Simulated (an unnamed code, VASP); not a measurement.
# TiSn: VASP beside the unnamed code

One calculation is typed for both programs; each brings its own data sets. How far apart do they land? The cell is generated by rule, not measured, and may not be a known phase. The cell is taken from a series of runs on this material, whose earlier steps may have relaxed, scaled, displaced or heated it; both programs get it as it stands.

Method: plane waves, with VASP 6.6.1 beside it; PBE, in the unnamed code.

The structure was built from a prototype and need not be the compound's stable phase.

## (1) The structure

It takes space group P6_3mc (No. 186, hexagonal). Conventional cell: a = 4.306 Å, b = 4.306 Å, c = 7.031 Å, α = 90.00°, β = 90.00°, γ = 120.00°. Ti has 4 Sn at 2.64 Å nearest. Sn has 4 Ti at 2.64 Å nearest. Farther neighbours are not listed.

Coordinates:

```cif
data_structure
_symmetry_space_group_name_H-M 'P 1'
_symmetry_Int_Tables_number 1
_cell_length_a 4.3057
_cell_length_b 4.3057
_cell_length_c 7.0312
_cell_angle_alpha 90.000
_cell_angle_beta 90.000
_cell_angle_gamma 120.000
_cell_volume 112.89
loop_
_atom_site_label
_atom_site_type_symbol
_atom_site_fract_x
_atom_site_fract_y
_atom_site_fract_z
_atom_site_occupancy
Ti1 Ti 0.33333 0.66667 0.00000 1
Ti2 Ti 0.66667 0.33333 0.50000 1
Sn3 Sn 0.33333 0.66667 0.37500 1
Sn4 Sn 0.66667 0.33333 0.87500 1
```

## (2) VASP: single point, PBE

A single point takes one fixed geometry, so differences don't come from the geometry; what else differs is listed under the comparison.

Lines of VASP's logs that name or quote its potential files are left out.

Contents of INCAR:

```
SYSTEM = TiSn
PREC = Accurate
ENCUT = 500
EDIFF = 1E-06
NELM = 120
ISMEAR = 0
SIGMA = 0.1
LREAL = .FALSE.
ALGO = Normal
GGA = PE
NBANDS = 32
LASPH = .TRUE.
LORBIT = 11
LWAVE = .FALSE.
LCHARG = .FALSE.
ISIF = 2
GGA_COMPAT = .FALSE.
EFERMI = MIDGAP
```

Contents of POSCAR:

```
TiSn
1.0
    4.3057100000      0.0000000000      0.0000000000
   -2.1528600000      3.7288600000      0.0000000000
    0.0000000000      0.0000000000      7.0312300000
Ti Sn
2 2
Direct
    0.3333343333      0.6666676667      0.0000000000
    0.6666676667      0.3333343333      0.5000000000
    0.3333343333      0.6666676667      0.3750000000
    0.6666676667      0.3333343333      0.8750000000
```

Contents of KPOINTS:

```
Automatic mesh
0
Gamma
6 6 4
0 0 0
```

The projector-augmented-wave data sets are Ti_sv and Sn_d (PBE family, release 64).

Command:

```sh
$ mpirun -np 1 vasp_std
```

Numbers of over 12 decimals in the logs are rounded to 6 here.

The log of the run:

```text
[banner, memory and clock lines left out]
running    1 mpi-ranks, on    1 nodes
 distrk:  each k-point on    1 cores,    1 groups
 distr:  one band on    1 cores,    1 groups

 POSCAR found type information on POSCAR TiSn
 POSCAR found :  2 types and       4 ions
 LDA part: xc-table for (Slater+PW92), standard interpolation
 POSCAR, INCAR and KPOINTS ok, starting setup
 FFT: planning ... GRIDC
 FFT: planning ... GRID_SOFT
 FFT: planning ... GRID
 WAVECAR not read
 entering main loop
       N       E                     dE             d eps       ncg     rms          rms(c)
DAV:   1     0.586018005103E+03    0.58602E+03   -0.26881E+04  1352   0.219E+03
DAV:   2     0.585712787773E+02   -0.52745E+03   -0.52029E+03  1344   0.592E+02
DAV:   3    -0.162649535315E+02   -0.74836E+02   -0.73930E+02  1952   0.201E+02
DAV:   4    -0.238815687996E+02   -0.76166E+01   -0.75555E+01  2008   0.535E+01
DAV:   5    -0.244153695052E+02   -0.53380E+00   -0.53367E+00  1944   0.105E+01    0.135E+01
DAV:   6    -0.215917724551E+02    0.28236E+01   -0.61782E+01  1752   0.385E+01    0.974E+00
DAV:   7    -0.202858494652E+02    0.13059E+01   -0.20572E+01  1752   0.228E+01    0.360E+00
DAV:   8    -0.202828717377E+02    0.29777E-02   -0.18808E+00  1656   0.722E+00    0.160E+00
DAV:   9    -0.202718348436E+02    0.11037E-01   -0.14848E-01  1984   0.268E+00    0.837E-01
DAV:  10    -0.202679331695E+02    0.39017E-02   -0.10611E-01  1832   0.141E+00    0.212E-01
DAV:  11    -0.202673545263E+02    0.57864E-03   -0.10159E-02  1792   0.663E-01    0.823E-02
DAV:  12    -0.202673701778E+02   -0.15651E-04   -0.61644E-04  1944   0.142E-01    0.227E-02
DAV:  13    -0.202673739352E+02   -0.37574E-05   -0.37655E-05  1800   0.513E-02    0.149E-02
DAV:  14    -0.202673704078E+02    0.35274E-05   -0.25570E-05  1592   0.282E-02    0.539E-03
DAV:  15    -0.202673707388E+02   -0.33097E-06   -0.21198E-06  1224   0.688E-03
   1 F= -.20267371E+02 E0= -.20267238E+02  d E =-.265629E-03
```

From OUTCAR (step 2):

```text
ion  position               nearest neighbor table
   1  0.333  0.667  0.000-   4 2.64   4 2.64   4 2.64   3 2.64
   2  0.667  0.333  0.500-   3 2.64   3 2.64   3 2.64   4 2.64
   3  0.333  0.667  0.375-   2 2.64   2 2.64   2 2.64   1 2.64
   4  0.667  0.333  0.875-   1 2.64   1 2.64   1 2.64   2 2.64

  LATTYP: Found a hexagonal cell.
 ALAT       =     4.3057100000
 C/A-ratio  =     1.6330012936

 Subroutine GETGRP returns: Found 12 space group operations
 (whereof  6 operations were pure point group operations)

The static configuration has the point symmetry C_3v.
 The point group associated with its full space group is C_6v.

 Found     21 irreducible k-points:

   k-points           NKPTS =     21   k-points in BZ     NKDIM =     21   number of bands    NBANDS=     32

   dimension x,y,z NGX =    32 NGY =   32 NGZ =   54
   dimension x,y,z NGXF=    64 NGYF=   64 NGZF=  108

   ENCUT  =  500.0 eV  36.75 Ry    6.06 a.u.   7.85  7.85 12.82*2*pi/ulx,y,z

   NELECT =      52.0000    total number of electrons

 k-points in reciprocal lattice and weights: Automatic mesh
   0.00000000  0.00000000  0.00000000       0.007
   0.16666667 -0.00000000  0.00000000       0.042
   0.33333333 -0.00000000  0.00000000       0.042
   0.50000000  0.00000000  0.00000000       0.021
   0.16666667  0.16666667  0.00000000       0.042
   0.33333333  0.16666667  0.00000000       0.083
   0.33333333  0.33333333  0.00000000       0.014
   0.00000000  0.00000000  0.25000000       0.014
   0.16666667 -0.00000000  0.25000000       0.083
[...]
0.33333333  0.16666667  0.50000000       0.083
   0.33333333  0.33333333  0.50000000       0.014

 average (electrostatic) potential at core
       1 -76.0425       2 -76.0424       3-100.7118       4-100.7116

 E-fermi :   5.1655

 k-point     1 :       0.0000    0.0000    0.0000
  band No.  band energies     occupation
    ...
     22       4.2669      2.00000
     23       4.2745      2.00000
     24       4.2745      2.00000
     25       4.4573      2.00000
     26       4.4573      2.00000
     27       5.7674      0.00000
     28       5.7674      0.00000
     29       6.1536      0.00000
     30       6.1536      0.00000
     31       6.2736      0.00000
    ...

 k-point     2 :       0.1667   -0.0000    0.0000
  band No.  band energies     occupation
    ...
     22       3.8961      2.00000
     23       4.1084      2.00000
     24       4.3462      2.00000
     25       4.3838      2.00000
     26       4.5610      2.00000
     27       5.5863      0.00000
     28       5.7409      0.00000
     29       6.0561      0.00000
     30       6.1770      0.00000
     31       6.3642      0.00000
    ...

 k-point     3 :       0.3333   -0.0000    0.0000
  band No.  band energies     occupation
    ...
     22       3.2364      2.00000
     23       3.5279      2.00000
     24       4.4528      2.00000
     25       4.5725      2.00000
     26       4.8093      2.00000
     27       5.3347      0.01672
     28       5.8460      0.00000
     29       5.8797      0.00000
     30       6.2009      0.00000
     31       6.5154      0.00000
    ...

  Total        4.8615610      4.8615761      3.2092390     -0.0000065      0.0000000      0.0000000
  in kB       68.9976291     68.9978422     45.5470747     -0.0000925      0.0000000      0.0000000
  external PRESSURE =      61.1808486 kB  Pullay stress =       0.0000000 kB

  energy-cutoff  :      500.00
  volume of cell :      112.89
      direct lattice vectors                 reciprocal lattice vectors
     4.305710000  0.000000000  0.000000000     0.232249733  0.134089550  0.000000000
    -2.152860000  3.728860000  0.000000000     0.000000000  0.268178478  0.000000000
     0.000000000  0.000000000  7.031230000     0.000000000  0.000000000  0.142222627

 POSITION                                       TOTAL-FORCE (eV/Angst)
 -----------------------------------------------------------------------------------
     -0.00000      2.48591      0.00000         0.000000     -0.000000     -0.181959
      2.15286      1.24296      3.51561        -0.000000      0.000000     -0.181959
     -0.00000      2.48591      2.63671         0.000000     -0.000000      0.181959
      2.15286      1.24296      6.15233        -0.000000      0.000000      0.181959
 -----------------------------------------------------------------------------------
    total drift:                               -0.005336     -0.009240     -0.000088

  FREE ENERGIE OF THE ION-ELECTRON SYSTEM (eV)
  ---------------------------------------------------
  free  energy   TOTEN  =       -20.2673707388 eV

  energy  without entropy=      -20.2671051098  energy(sigma->0) =      -20.26723792

 total charge
# of ion       s       p       d       tot
------------------------------------------
    1        2.204   6.071   1.933  10.208
    2        2.204   6.071   1.933  10.208
    3        1.205   1.476   9.931  12.613
    4        1.205   1.476   9.931  12.613
--------------------------------------------------
tot          6.819  15.095  23.727  45.641

[... 3 further parts left out ...]
```

The run ends at a pressure of 6.12 GPa, with forces up to 0.18 eV/Å.

## (3) the unnamed code: single point, PBE

The unnamed code runs on its default PAW (the set named soft_2) files.

The same cell, functional, mesh and smearing now go to the unnamed code, which takes its cutoff from its data sets.

Contents of input.yaml:

```yaml
crystal:
  lattice:
    - [4.30571, 0.0, 0.0]
    - [-2.15286, 3.72886, 0.0]
    - [0.0, 0.0, 7.03123]
  atoms:
    - { symbol: Ti, position: [0.333333, 0.666667, 0.0] }
    - { symbol: Ti, position: [0.666667, 0.333333, 0.5] }
    - { symbol: Sn, position: [0.333333, 0.666667, 0.375] }
    - { symbol: Sn, position: [0.666667, 0.333333, 0.875] }
kpoints:
  mp_grid: { grid: [6, 6, 4] }
hamiltonian:
  xc: pbe
scf:
  occupations: { method: gaussian, width: 0.1 }
output:
  forces: true
  stress: true
  eigenvalues: true
```

Command:

```sh
$ dft run input.yaml --threads 4 --pin off --max-ram 7168MiB --backend cpu --events-out ev --progress --plain --runs-dir out
```

The log of the run:

```text
Warning: the atoms were moved onto the symmetric positions of the space group found under crystal.symmetry.tolerance 1.0e-5 (fractional; no operation is sought that the atoms, as they stand in a round, miss by more than twice it, and no atom is moved by as much as it), and the run uses the moved positions. Before a round's move an operation carried an atom to 4.31e-6 Å from where it should land, the largest such dist [...]
Engine: dft, aarch64-unknown-linux-gnu
Pseudopotentials: kind: paw
Pseudopotential: Ti, paw, valence charge 12, recommended cutoff 420 eV (normal), Ti.paw
Pseudopotential: Sn, paw, valence charge 14, recommended cutoff 420 eV (normal), Sn.paw
Functional definition: PBE
  parameter kappa = 0.804
  parameter beta = 0.066725
  exchange = pbe_x(kappa = kappa, mu = beta*pi^2/3)
  correlation = pbe_c(beta = beta)
Crystal: 4 atoms, lattice volume = 112.889 Å³
Basis set: ecut = 420 eV, 2213 PW (Γ), exchange–correlation on 60×60×96 points (8 copies of the dense FFT grid, shifted against one another)
Bands: 32, of which v1, the nominal top of the filled ones, is band 26 counted from 1 (25 counted from 0)
Symmetry: 12 space group operations
Space group: P63mc (ITA 186), of the structure as read, at distance tolerance 4.8e-5 Å
k-points: 21 of 144 (time reversal used)
Non-local potential: Ti, projectors of the file, l = 0: 3, l = 1: 2, l = 2: 3, l = 3: 1
Non-local potential: Sn, projectors of the file, l = 0: 2, l = 1: 2, l = 2: 2, l = 3: 2
PAW form: soft (Blöchl's): semilocal exchange-correlation on the pseudo side does not see the compensation charge
PAW one-centre angular grid: Ti, 590 points (default); XC on 64 Gauss nodes
PAW one-centre angular grid: Sn, 590 points (default); XC on 64 Gauss nodes
Initial density: superposition of atomic densities (neutral atoms: chi_scale 0, normalization atom), corrected by the library's trained network
Initial wavefunctions: pseudopotential atomic-orbital guess
Functional: x = pbe(κ = 0.804, μ = 0.219515), c = pbe(β = 0.066725)
SCF iter   1: F=—  HF=-17044.662686 eV  |F-HF|=—  |Δ(HF+E_count)|=         —  Δρ=4.99e-3  dr2=3.65e-2  ethr=1.77e-3  ⟨swp⟩=6.2  Hψ=2928  notcnv=0
preconditioner: auto → Resta (q_TF=auto, 2.398 Å⁻¹)  ε∞=3.4  [insulator: Δε(μ)=0.360 eV  Ē_g=13.589 eV  σ=0.100 eV  W_gap=0.99  n_scr=22 (ndim 8)  ℏωp=21.0 eV  f_vac=0.016  D(μ)=0.03/eV (n_scr^D=0)  ε∞_Penn≈3.4]
SCF iter   2: F=—  HF=-17044.661625 eV  |F-HF|=—  |Δ(HF+E_count)|=   1.06e-3  Δρ=3.71e-3  dr2=1.80e-2  ethr=7.02e-5  ⟨swp⟩=2.0  Hψ=1074  notcnv=0  defer=24
SCF iter   3: F=—  HF=-17044.659585 eV  |F-HF|=—  |Δ(HF+E_count)|=   2.04e-3  Δρ=1.69e-3  dr2=3.64e-3  ethr=3.47e-5  ⟨swp⟩=2.0  Hψ=871  notcnv=0  defer=24
SCF iter   4: F=—  HF=-17044.659568 eV  |F-HF|=—  |Δ(HF+E_count)|=   1.62e-5  Δρ=5.46e-4  dr2=4.24e-4  ethr=7.00e-6  ⟨swp⟩=2.0  Hψ=789  notcnv=0  defer=24
SCF iter   5: F=—  HF=-17044.659585 eV  |F-HF|=—  |Δ(HF+E_count)|=   1.66e-5  Δρ=9.30e-5  dr2=1.52e-5  ethr=8.15e-7  ⟨swp⟩=2.0  Hψ=816  notcnv=0  defer=24
SCF iter   6: F=—  HF=-17044.659635 eV  |F-HF|=—  |Δ(HF+E_count)|=   4.98e-5  Δρ=2.88e-5  dr2=1.26e-6  ethr=2.91e-8  ⟨swp⟩=2.0  Hψ=798  notcnv=0  defer=24
SCF iter   7: F=-17044.659636 eV  HF=-17044.659636 eV  |F-HF|=5.63e-8  |Δ(HF+E_count)|=   8.00e-7  Δρ=7.01e-6  dr2=6.22e-8  ethr=1.92e-10  ⟨swp⟩=8.1  Hψ=3203  notcnv=0
SCF 1 converged in 7 iterations: F = -17044.659636 eV  dr2 = 6.22e-8
  greatest PAW one-centre occupation: 0.999 electrons in one spin orbital (limit 2), on the Ti atom at site 1 (counted from 0), in its partial waves of l = 0
SCF converged after 7 iterations
Free energy (F): -17044.659636 eV
Harris-Foulkes:  -17044.659636 eV  (|F-HF|=5.63e-8)
Internal energy: -17044.659372 eV  (E = F + TS)
E sigma→0 (E₀):  -17044.659504 eV
Entropy (-TS):   -0.000264 eV (-0.066 meV/atom)
Fermi energy:    8.025971 eV
--- Per-component energies (eV) ---
  E_band       = -661.208423
  E_kinetic    = 921.525533
  E_local      = -4503.968415  (includes V_loc(G=0)·N_el)
  E_nonlocal   = -43.891261
  E_hartree    = 2227.960437
  E_xc         = -958.736941
  E_vxc        = -434.367271  (∫ρ·V_xc dr)
  E_paw        = -10370.294124  (= ΣΔE_a)
  E_vpaw       = -1056.439382  (= ΣTr[D̂ρ^β])
  E_aug_tail   = 0.000255  (compensation charges beyond the density's cutoff)
  E_ewald      = -4317.254857
  E_smearing   = -0.000264  (= −TS)
  E_closure    = 0.000000  (closes the sum)
  Σ components = -17044.659636   (vs F -17044.659636, Δ=0.00e0)
--- Forces (eV/Å), atoms counted from 1 ---
  atom   1  Ti    -0.00000000     0.00000000    -0.18234559
  atom   2  Ti     0.00000000    -0.00000000    -0.18234559
  atom   3  Sn    -0.00000000    -0.00000000     0.18231901
  atom   4  Sn    -0.00000000     0.00000000     0.18231901
  max |Σ_I F_I| component: 5.32e-5 eV/Å
--- Stress (GPa, compression-positive) ---
        6.938889       0.000000      -0.000000
        0.000000       6.938889      -0.000000
       -0.000000      -0.000000       4.587381
  P = ⅓ Tr σ = 6.1551 GPa (61.551 kbar)
--- Band table (eV; the first three rows and the last of 21) ---
  k-point 0: bands = [... 22 lower, 7.1339, 7.1339, 7.3169, 7.3169, 8.6289, 8.6289, 9.0168, 9.0168, ... 2 higher]
  k-point 1: bands = [... 22 lower, 7.1388, 7.1388, 7.2661, 7.2661, 8.7141, 8.7141, 8.9963, 8.9963, ... 2 higher]
  k-point 2: bands = [... 22 lower, 7.1805, 7.1805, 7.1805, 7.1805, 8.8856, 8.8856, 8.8856, 8.8856, ... 2 higher]
  k-point 20: bands = [... 22 lower, 6.2822, 6.2822, 7.8236, 7.8236, 8.4874, 8.4874, 9.1426, 9.1426, ... 2 higher]
```

The job ended after 3.5 s (4 threads of Arm Neoverse N1, shared host; peak memory 0.39 GiB).

The column dr2 measures how far the density is from self-consistency, as an energy; F and HF (Harris–Foulkes) agree once it is small.

The run ends at a pressure of 6.16 GPa, with forces up to 0.18 eV/Å.

## (4) Comparison

Known differences besides the potentials themselves: the cutoff is 420 eV in the unnamed code and 500 eV in VASP. Total energies have different zeros and are not compared.

Compared:

```
              quantity  unnamed  VASP  difference
        pressure (GPa)    6.16   6.12       +0.04
gap on the k mesh (eV)   0.325  0.325      +0.001
```

Forces (eV/Å; atoms numbered as in POSCAR):

```
atom       unnamed x, y, z          VASP x, y, z
 Ti1  0.000, 0.000, -0.182  0.000, 0.000, -0.182
 Ti2  0.000, 0.000, -0.182  0.000, 0.000, -0.182
 Sn3   0.000, 0.000, 0.182   0.000, 0.000, 0.182
 Sn4   0.000, 0.000, 0.182   0.000, 0.000, 0.182
```

The forces differ by 0.2 meV/Å r.m.s., which is 0.2 % of the r.m.s. force of 0.105 eV/Å (both taken over all components). A gap on the mesh is an upper bound, since the band edges may lie between its points.

## (5) Results

| Quantity | Value |
| --- | --- |
| r.m.s. force difference (single point, PBE) | 0.22 meV/Å |

**Reading.** The r.m.s. force difference is 0.22 meV/Å (single point, PBE), within the 12 meV/Å picked in this series as the mark of a large difference. How closely two codes agree says nothing of how well the functional describes the real material.

[Lines on the potential files, build, host, timing and source positions are cut from VASP's logs without a mark.]

[Logs are printed without paths, hosts, clocks, repeated set-up lines and the standing remarks that a program may print on its own settings, such as how far it seeks lower states.]

[Hosts, paths, dates, database ids (printed as entryN), source tags and the programs' standing remarks are cut or masked in the printed files.]

[VASP runs that did not converge can be left out without a line of their own.]
